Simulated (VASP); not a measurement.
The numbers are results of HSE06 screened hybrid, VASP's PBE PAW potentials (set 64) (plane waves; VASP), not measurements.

A VASP calculation is set up with these files.

**POSCAR**
```
Ga31P33
1
   11.0671092084     0.0000000000     0.0000000000
    0.0000000000    11.0671092084     0.0000000000
    0.0000000000     0.0000000000    11.0671092084
Ga P
31 33
Direct
  0.4999804643   0.9998260507   0.9997498980
  0.7503337694   0.2498980936   0.0010347069
  0.7499680004   0.0007013097   0.2500264224
  0.0000068193   0.0001226210   0.0000242157
  0.2494845957   0.2496428172   0.9985593496
  0.5000044850   0.5001900093   0.9998280303
  0.7500517606   0.7501731010   0.9993237303
  0.2494723308   0.9985323298   0.2494617986
  0.4985037612   0.2491066174   0.2493768720
  0.7492290196   0.5003890275   0.2504708396
  0.5000063988   0.9994692587   0.5000111554
  0.7500390763   0.2495395119   0.5011488846
  0.7504644892   0.9986201527   0.7504866991
  0.9998342616   0.5000727667   0.9997170066
  0.2500547077   0.7500518203   0.0005194108
  0.9986090635   0.2495834567   0.2496481893
  0.2486927799   0.4986390396   0.2487876296
  0.5003214331   0.7499418959   0.2496317460
  0.9998239285   0.0001833722   0.4999214722
  0.2496548389   0.2492031175   0.4986498939
  0.7504910669   0.7501640967   0.4991844358
  0.2500936241   0.0007001086   0.7500258572
  0.5013067286   0.2494287348   0.7501298879
  0.7506562448   0.4989659914   0.7504417075
  0.0006284835   0.7500668026   0.2498729062
  0.9999349968   0.5000882230   0.5000336941
  0.2492920168   0.7502919287   0.5006916709
  0.0010968145   0.2498043988   0.7502485469
  0.2507255825   0.5003012820   0.7493534390
  0.4997557499   0.7494463536   0.7496865038
  0.9993428778   0.7500582592   0.7502077641
  0.6249152592   0.1255098819   0.1255780071
  0.8740099346   0.3754369132   0.1259237879
  0.8739505264   0.1257015862   0.3752245720
  0.1249873011   0.1251164466   0.1250094487
  0.3747224091   0.3747716414   0.1243039952
  0.6248698007   0.6249354076   0.1250885884
  0.8748504503   0.8750043021   0.1251512718
  0.3746813111   0.1240461617   0.3746539694
  0.6245981328   0.3737511033   0.3749453240
  0.8749182453   0.6247643620   0.3748522547
  0.6253062709   0.1242091568   0.6252061695
  0.8753054601   0.3748046834   0.6250376866
  0.8749870366   0.1251408894   0.8749788294
  0.1254321534   0.6251144984   0.1252598800
  0.3751273394   0.8740820306   0.1253601028
  0.1243840496   0.3746484831   0.3748534588
  0.3730650838   0.6253938062   0.3735917339
  0.6248212617   0.8746541373   0.3749589115
  0.1258127392   0.1255285786   0.6248867053
  0.3752569525   0.3737786268   0.6245813762
  0.4996052493   0.5001694089   0.4994037147
  0.6261274746   0.6247944364   0.6252038123
  0.8745731437   0.8740801692   0.6248625950
  0.3752140219   0.1256595988   0.8740877718
  0.6252120284   0.3750080981   0.8752434268
  0.8742163146   0.6250569233   0.8743256843
  0.1252409210   0.8742458142   0.3750731417
  0.1250411624   0.6247523021   0.6251527329
  0.3751759148   0.8745915707   0.6249910446
  0.1259362041   0.3754360949   0.8738733470
  0.3751675285   0.6248476691   0.8746122029
  0.6247356886   0.8738515032   0.8742333376
  0.1251654602   0.8749791655   0.8748807507
```

File KPOINTS:
```
Automatic mesh
0
Gamma
1 1 1
0 0 0
```

### INCAR
```
SYSTEM = Ga31P33
PREC = Normal
ENCUT = 400
EDIFF = 1E-5
NELM = 50
ALGO = Normal
LREAL = Auto
LASPH = .TRUE.
ISMEAR = 0
SIGMA = 0.05
GGA = PE
LMAXMIX = 4
LWAVE = .FALSE.
LCHARG = .FALSE.
NELMIN = 4
ISYM = 0
HFSCREEN = 0.2
AEXX = 0.25
LHFCALC = .TRUE.
PRECFOCK = Fast
ISIF = 0
```

POTCAR, in this order: Ga P (PBE.64 set). Program: vasp_gam. Read from the step before: WAVECAR.

The resulting files:

### OSZICAR
```
       N       E                     dE             d eps       ncg     rms          rms(c)
DAV:   1    -0.342764626179E+03   -0.34276E+03   -0.17003E+01   324   0.107E+01    0.107E+01
DAV:   2    -0.342883005269E+03   -0.11838E+00   -0.51497E-01   360   0.122E+00    0.706E+00
DAV:   3    -0.342851969186E+03    0.31036E-01   -0.27091E-02   368   0.300E-01    0.410E+00
DAV:   4    -0.342838675567E+03    0.13294E-01   -0.80893E-03   374   0.162E-01    0.230E+00
DAV:   5    -0.342834072783E+03    0.46028E-02   -0.23367E-03   366   0.854E-02    0.128E+00
DAV:   6    -0.342832437277E+03    0.16355E-02   -0.63040E-04   358   0.485E-02    0.701E-01
DAV:   7    -0.342831863245E+03    0.57403E-03   -0.19892E-04   352   0.289E-02    0.379E-01
DAV:   8    -0.342831668523E+03    0.19472E-03   -0.67595E-05   358   0.174E-02    0.202E-01
DAV:   9    -0.342831605615E+03    0.62909E-04   -0.22718E-05   238   0.106E-02    0.110E-01
DAV:  10    -0.342831587208E+03    0.18406E-04   -0.11308E-05   198   0.733E-03    0.561E-02
DAV:  11    -0.342831582981E+03    0.42267E-05   -0.36841E-06   200   0.403E-03
   1 F= -.34283158E+03 E0= -.34283158E+03  d E =-.146718E-14
```

OUTCAR:
```
------------------------ aborting loop because EDIFF is reached ----------------------------------------
  volume of cell :     1355.51
      direct lattice vectors                 reciprocal lattice vectors
    11.067109208  0.000000000  0.000000000     0.090357832  0.000000000  0.000000000
     0.000000000 11.067109208  0.000000000     0.000000000  0.090357832  0.000000000
     0.000000000  0.000000000 11.067109208     0.000000000  0.000000000  0.090357832
  FREE ENERGIE OF THE ION-ELECTRON SYSTEM (eV)
  ---------------------------------------------------
  free  energy   TOTEN  =      -342.8315829814 eV

  energy  without entropy=     -342.8315829814  energy(sigma->0) =     -342.83158298

  exchange ACFDT corr.  =         0.00000000  see jH, gK, PRB 81, 115126
```
(Selected blocks of OUTCAR.)

The supercell is sampled at Γ alone, which is coarse: total energies, pressure and levels can be off, energies of defects by several tenths of an eV.

The cell is a supercell with a defect, built from GaP (zinc blende): P_Ga. The cell's shape comes from a PBE relaxation. The run is not spin-polarised, so no state with unpaired spins was tried.
